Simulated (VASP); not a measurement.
Method: LDA (Ceperley-Alder, Perdew-Zunger), VASP's LDA PAW potentials (set 64) (plane waves; VASP).

Input for VASP

### INCAR
```
ALGO  =  Normal   # blocked Davidson
LASPH  =  .True.   # aspherical one-centre terms
LCHARG  =  .False.
EDIFF  =  1E-7   # SCF stop (eV)
ICHARG  =  11
LREAL  =  .False.   # projection in real space or not
ENCUT  =  520
SIGMA  =  0.05
LWAVE  =  .False.
SYSTEM  =  NbN
LMAXMIX  =  4   # l cut-off of mixed one-centre charges
NELM  =  100
ISMEAR  =  0   # Gaussian
PREC  =  Accurate
LORBIT  =  11
```

### POSCAR
```
NbN
1
    0.0000000000     2.1776438423     2.1776438423
    2.1776438423     0.0000000000     2.1776438423
    2.1776438423     2.1776438423     0.0000000000
Nb N
1 1
Direct
  0.0000000000   0.0000000000   0.0000000000
  0.5000000000   0.5000000000   0.5000000000
```

**KPOINTS**
```
k-points along high-symmetry lines
15
Line-mode
Reciprocal
  0.000000   0.000000   0.000000 ! GAMMA
  0.500000   0.000000   0.500000 ! X

  0.500000   0.000000   0.500000 ! X
  0.625000   0.250000   0.625000 ! U

  0.375000   0.375000   0.750000 ! K
  0.000000   0.000000   0.000000 ! GAMMA

  0.000000   0.000000   0.000000 ! GAMMA
  0.500000   0.500000   0.500000 ! L

  0.500000   0.500000   0.500000 ! L
  0.500000   0.250000   0.750000 ! W

  0.500000   0.250000   0.750000 ! W
  0.500000   0.000000   0.500000 ! X
```

POTCAR, in this order: Nb_sv N (LDA.64 set). Program: vasp_std. Read from the step before: CHGCAR.

The run wrote:

**OSZICAR**
```
       N       E                     dE             d eps       ncg     rms          rms(c)
DAV:   1     0.181393284051E+03    0.18139E+03   -0.10418E+04  2340   0.147E+03
DAV:   2    -0.104888874566E+02   -0.19188E+03   -0.18465E+03  2765   0.531E+02
DAV:   3    -0.205219661339E+02   -0.10033E+02   -0.95371E+01  3394   0.101E+02
DAV:   4    -0.210976644463E+02   -0.57570E+00   -0.57408E+00  3461   0.223E+01
DAV:   5    -0.211231797874E+02   -0.25515E-01   -0.25494E-01  3635   0.396E+00
DAV:   6    -0.211237100128E+02   -0.53023E-03   -0.53022E-03  3423   0.476E-01
DAV:   7    -0.211237140812E+02   -0.40684E-05   -0.40685E-05  3368   0.436E-02
DAV:   8    -0.211237142105E+02   -0.12933E-06   -0.13082E-06  2665   0.660E-03
DAV:   9    -0.211237142155E+02   -0.50052E-08   -0.42529E-08  2261   0.164E-03
   1 F= -.21123714E+02 E0= -.21123290E+02  d E =-.847726E-03
```

**OUTCAR**
```
 val. band max:       13.4109846113   @ k =   0.2143   0.2143   0.2143

 cond. band min:      13.4316079654   @ k =   0.1339   0.1339   0.2679



 k-point     1 :       0.0000    0.0000    0.0000
  band No.  band energies     occupation
      1     -41.8444      2.00000
      2     -17.6316      2.00000
      3     -17.6316      2.00000
      4     -17.6316      2.00000
      5      -3.3506      2.00000
      6      10.8148      2.00000
      7      10.8148      2.00000
      8      10.8148      2.00000
      9      12.1173      2.00000
     10      12.1173      2.00000
     11      12.1173      2.00000
     12      14.0331      0.00000
     13      14.0331      0.00000

 k-point     2 :       0.0357    0.0000    0.0357
  band No.  band energies     occupation
      1     -41.8418      2.00000
      2     -17.6471      2.00000
      3     -17.6364      2.00000
      4     -17.6364      2.00000
      5      -3.3102      2.00000
      6      10.4614      2.00000
      7      10.6969      2.00000
      8      10.6969      2.00000
      9      12.0577      2.00000
     10      12.2985      2.00000
     11      12.2985      2.00000
     12      14.0523      0.00000
     13      14.3746      0.00000

 k-point     3 :       0.0714    0.0000    0.0714
  band No.  band energies     occupation
      1     -41.8342      2.00000
      2     -17.6923      2.00000
      3     -17.6506      2.00000
      4     -17.6506      2.00000
      5      -3.1938      2.00000
      6       9.7004      2.00000
      7      10.4593      2.00000
      8      10.4593      2.00000
      9      11.8875      2.00000
     10      12.7232      2.00000
     11      12.7232      2.00000
     12      14.1093      0.00000
     13      15.0756      0.00000

 k-point     4 :       0.1071    0.0000    0.1071
  band No.  band energies     occupation
      1     -41.8219      2.00000
      2     -17.7633      2.00000
      3     -17.6735      2.00000
      4     -17.6735      2.00000
...
```

The density is held fixed in this step, so its total energy and stress have no physical meaning.

The compound is NbN in the rock salt structure, the cubic δ form, which competes with hexagonal ones. It was relaxed first.
